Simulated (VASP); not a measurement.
Computed with PBE GGA, VASP's PBE PAW potentials (set 64) (plane waves; VASP).

A VASP calculation is set up with these files.

### INCAR
```
LMAXMIX = 4   ! l cut-off of mixed one-centre charges
LWAVE = .FALSE.
IBRION = 2   ! conjugate gradients
LASPH = .TRUE.   ! aspherical one-centre terms
EDIFF = 1E-6   ! SCF stop (eV)
LCHARG = .FALSE.
EDIFFG = -0.01   ! ionic stop
SYSTEM = TiN
ENCUT = 520   ! plane-wave cut-off (eV)
ISMEAR = 1   ! Methfessel-Paxton
LREAL = .FALSE.   ! projection in real space or not
PREC = Accurate
SIGMA = 0.1
NELM = 100
ALGO = Normal   ! blocked Davidson
NSW = 60
GGA = PE
ISIF = 3
```

File POSCAR:
```
TiN
1.0
  0.0000000000   2.1200000000   2.1200000000
  2.1200000000   0.0000000000   2.1200000000
  2.1200000000   2.1200000000   0.0000000000
Ti N
1 1
Cartesian
  0.0000000000   0.0000000000   0.0000000000
  2.1200000000   2.1200000000   2.1200000000
```

**KPOINTS**
```
Automatic mesh
0
Gamma
13 13 13
0 0 0
```

POTCAR, in this order: Ti_sv N (PBE.64 set). Program: vasp_std.

The run wrote:

File OUTCAR:
```
 ion  position               nearest neighbor table
   1  0.000  0.000  0.000-   2 2.12   2 2.12   2 2.12   2 2.12   2 2.12   2 2.12
   2  0.500  0.500  0.500-   1 2.12   1 2.12   1 2.12   1 2.12   1 2.12   1 2.12
  LATTYP: Found a face centered cubic cell.
 ALAT       =     4.2400000000
 Subroutine PRICEL returns:
 Original cell was already a primitive cell.
 Subroutine GETGRP returns: Found 48 space group operations
The static configuration has the point symmetry O_h .
The dynamic configuration has the point symmetry O_h .
 Subroutine INISYM returns: Found 48 space group operations
 Subroutine IBZKPT returns following result:
 Found     84 irreducible k-points:

 Following reciprocal coordinates:
            Coordinates               Weight
  0.000000  0.000000  0.000000      1.000000
  0.076923  0.000000  0.000000      8.000000
  0.153846  0.000000  0.000000      8.000000
  0.230769  0.000000  0.000000      8.000000
  0.307692  0.000000  0.000000      8.000000
  0.384615  0.000000  0.000000      8.000000
  0.461538  0.000000  0.000000      8.000000
  0.076923  0.076923  0.000000      6.000000
  0.153846  0.076923  0.000000     24.000000
  0.230769  0.076923  0.000000     24.000000
  0.307692  0.076923  0.000000     24.000000
  0.384615  0.076923  0.000000     24.000000
  0.461538  0.076923  0.000000     24.000000
 -0.461538  0.076923  0.000000     24.000000
 -0.384615  0.076923  0.000000     24.000000
 -0.307692  0.076923  0.000000     24.000000
 -0.230769  0.076923  0.000000     24.000000
 -0.153846  0.076923  0.000000     24.000000
 -0.076923  0.076923  0.000000     12.000000
  0.153846  0.153846  0.000000      6.000000
  0.230769  0.153846  0.000000     24.000000
  0.307692  0.153846  0.000000     24.000000
  0.384615  0.153846  0.000000     24.000000
  0.461538  0.153846  0.000000     24.000000
 -0.461538  0.153846  0.000000     24.000000
 -0.384615  0.153846  0.000000     24.000000
 -0.307692  0.153846  0.000000     24.000000
 -0.230769  0.153846  0.000000     24.000000
 -0.153846  0.153846  0.000000     12.000000
  0.230769  0.230769  0.000000      6.000000
  0.307692  0.230769  0.000000     24.000000
  0.384615  0.230769  0.000000     24.000000
  0.461538  0.230769  0.000000     24.000000
 -0.461538  0.230769  0.000000     24.000000
 -0.384615  0.230769  0.000000     24.000000
 -0.307692  0.230769  0.000000     24.000000
 -0.230769  0.230769  0.000000     12.000000
  0.307692  0.307692  0.000000      6.000000
  0.384615  0.307692  0.000000     24.000000
  0.461538  0.307692  0.000000     24.000000
   k-points           NKPTS =     84   k-points in BZ     NKDIM =     84   number of bands    NBANDS=     12
   number of dos      NEDOS =    301   number of ions     NIONS =      2
   total plane-waves  NPLWV =  13824
   dimension x,y,z NGX =    24 NGY =   24 NGZ =   24
   dimension x,y,z NGXF=    48 NGYF=   48 NGZF=   48
   ions per type =               1   1
   PREC   = accura    normal or accurate (medium, high low for compatibility)
   ISTART =      0    job   : 0-new  1-cont  2-samecut
   ICHARG =      2    charge: 1-file 2-atom 10-const
   ISPIN  =      1    spin polarized calculation?
   LNONCOLLINEAR =      F non collinear calculations
   LSORBIT =      F    spin-orbit coupling
   INIWAV =      1    electr: 0-lowe 1-rand  2-diag
   ENCUT  =  520.0 eV  38.22 Ry    6.18 a.u.   5.57  5.57  5.57*2*pi/ulx,y,z
   NELM   =    100;   NELMIN=  2; NELMDL= -5     # of ELM steps
   EDIFF  = 0.1E-05   stopping-criterion for ELM
   LREAL  =      F    real-space projection
   NLSPLINE    = F    spline interpolate recip. space projectors
   LMAXMIX     =    4 max onsite mixed and CHGCAR
...
```

File OSZICAR:
```
       N       E                     dE             d eps       ncg     rms          rms(c)
DAV:   1     0.143159958710E+03    0.14316E+03   -0.90849E+03  2016   0.171E+03
DAV:   2    -0.116419864068E+02   -0.15480E+03   -0.14860E+03  2148   0.419E+02
DAV:   3    -0.241643510551E+02   -0.12522E+02   -0.12194E+02  2488   0.116E+02
DAV:   4    -0.247877631129E+02   -0.62341E+00   -0.62137E+00  2752   0.247E+01
DAV:   5    -0.248071601001E+02   -0.19397E-01   -0.19395E-01  2692   0.372E+00    0.185E+01
DAV:   6    -0.199531401050E+02    0.48540E+01   -0.31719E+01  2464   0.714E+01    0.667E+00
DAV:   7    -0.196685338880E+02    0.28461E+00   -0.34015E+00  2388   0.236E+01    0.487E+00
DAV:   8    -0.197246214354E+02   -0.56088E-01   -0.10017E+00  2196   0.145E+01    0.341E+00
DAV:   9    -0.196432303678E+02    0.81391E-01   -0.21353E-01  2176   0.714E+00    0.113E+00
DAV:  10    -0.196388526614E+02    0.43777E-02   -0.70259E-02  2188   0.394E+00    0.502E-01
DAV:  11    -0.196375526824E+02    0.13000E-02   -0.65952E-03  2324   0.111E+00    0.143E-01
DAV:  12    -0.196374520368E+02    0.10065E-03   -0.10905E-03  2692   0.529E-01    0.420E-02
DAV:  13    -0.196374400872E+02    0.11950E-04   -0.16898E-04  2580   0.191E-01    0.143E-02
DAV:  14    -0.196374393719E+02    0.71528E-06   -0.73560E-06  2360   0.369E-02
   1 F= -.19637439E+02 E0= -.19637204E+02  d E =-.196374E+02
       N       E                     dE             d eps       ncg     rms          rms(c)
DAV:   1    -0.196714769161E+02   -0.34037E-01   -0.89122E-01  2024   0.155E+01    0.180E+00
DAV:   2    -0.196400473323E+02    0.31430E-01   -0.13342E-01  2172   0.586E+00    0.503E-01
DAV:   3    -0.196360173429E+02    0.40300E-02   -0.24443E-02  2404   0.142E+00    0.188E-01
DAV:   4    -0.196361137958E+02   -0.96453E-04   -0.71957E-03  2140   0.984E-01    0.117E-01
DAV:   5    -0.196365914475E+02   -0.47765E-03   -0.91807E-04  3052   0.299E-01    0.767E-02
DAV:   6    -0.196367112453E+02   -0.11980E-03   -0.13276E-04  2260   0.938E-02    0.742E-02
DAV:   7    -0.196369854125E+02   -0.27417E-03   -0.48822E-04  2960   0.185E-01    0.104E-02
DAV:   8    -0.196369890830E+02   -0.36706E-05   -0.67936E-05  2484   0.583E-02    0.910E-03
DAV:   9    -0.196369900468E+02   -0.96374E-06   -0.37865E-06  2344   0.163E-02
   2 F= -.19636990E+02 E0= -.19636763E+02  d E =0.449325E-03
       N       E                     dE             d eps       ncg     rms          rms(c)
DAV:   1    -0.196493720939E+02   -0.12383E-01   -0.29247E-01  2024   0.875E+00    0.102E+00
DAV:   2    -0.196390426243E+02    0.10329E-01   -0.40886E-02  2168   0.329E+00    0.286E-01
DAV:   3    -0.196377808744E+02    0.12617E-02   -0.75993E-03  2392   0.781E-01    0.105E-01
DAV:   4    -0.196378121844E+02   -0.31310E-04   -0.22698E-03  2148   0.561E-01    0.678E-02
DAV:   5    -0.196379731849E+02   -0.16100E-03   -0.30955E-04  3056   0.178E-01    0.425E-02
DAV:   6    -0.196380133371E+02   -0.40152E-04   -0.43787E-05  2216   0.589E-02    0.440E-02
DAV:   7    -0.196381051219E+02   -0.91785E-04   -0.15142E-04  2956   0.110E-01    0.621E-03
DAV:   8    -0.196381067887E+02   -0.16668E-05   -0.21519E-05  2572   0.326E-02    0.504E-03
DAV:   9    -0.196381070974E+02   -0.30874E-06   -0.63353E-07  1304   0.750E-03
   3 F= -.19638107E+02 E0= -.19637875E+02  d E =-.667725E-03
```

### OUTCAR
```
------------------------ aborting loop because EDIFF is reached ----------------------------------------
  FORCE on cell =-STRESS in cart. coord.  units (eV):
  Direction    XX          YY          ZZ          XY          YZ          ZX
  --------------------------------------------------------------------------------------
  Total       -0.0085445     -0.0085445     -0.0085445      0.0000000     -0.0000000      0.0000000
  in kB       -0.7139403     -0.7139403     -0.7139403      0.0000000     -0.0000000      0.0000000
  external PRESSURE =      -0.7139403 kB  Pullay stress =       0.0000000 kB
  volume of cell :       19.17
      direct lattice vectors                 reciprocal lattice vectors
    -0.000000000  2.124394103  2.124394103    -0.235361226  0.235361226  0.235361226
     2.124394103 -0.000000000  2.124394103     0.235361226 -0.235361226  0.235361226
     2.124394103  2.124394103  0.000000000     0.235361226  0.235361226 -0.235361226
 POSITION                                       TOTAL-FORCE (eV/Angst)
 -----------------------------------------------------------------------------------
      0.00000      0.00000      0.00000         0.000000      0.000000     -0.000000
      2.12439      2.12439      2.12439        -0.000000     -0.000000      0.000000
 -----------------------------------------------------------------------------------
    total drift:                                0.000000     -0.000000     -0.000000
  FREE ENERGIE OF THE ION-ELECTRON SYSTEM (eV)
  ---------------------------------------------------
  free  energy   TOTEN  =       -19.6381070974 eV

  energy  without entropy=      -19.6374107236  energy(sigma->0) =      -19.63787497

 reached required accuracy - stopping structural energy minimisation
```
(Selected blocks of OUTCAR.)

CONTCAR:
```
TiN
   1.00000000000000
    -0.0000000000000000    2.1243941029184086    2.1243941029184086
     2.1243941029184086   -0.0000000000000000    2.1243941029184086
     2.1243941029184086    2.1243941029184086    0.0000000000000000
  Ti              N
     1     1
Direct
     0.0000000000000000    0.0000000000000000    0.0000000000000000
     0.5000000000000000    0.5000000000000000    0.5000000000000000
```

The compound is TiN in the rock salt structure. This run relaxes it. Symmetry was kept, so distortions that lower it aren't found. The electron count is odd and the run is not spin-polarised, which forces a metal.
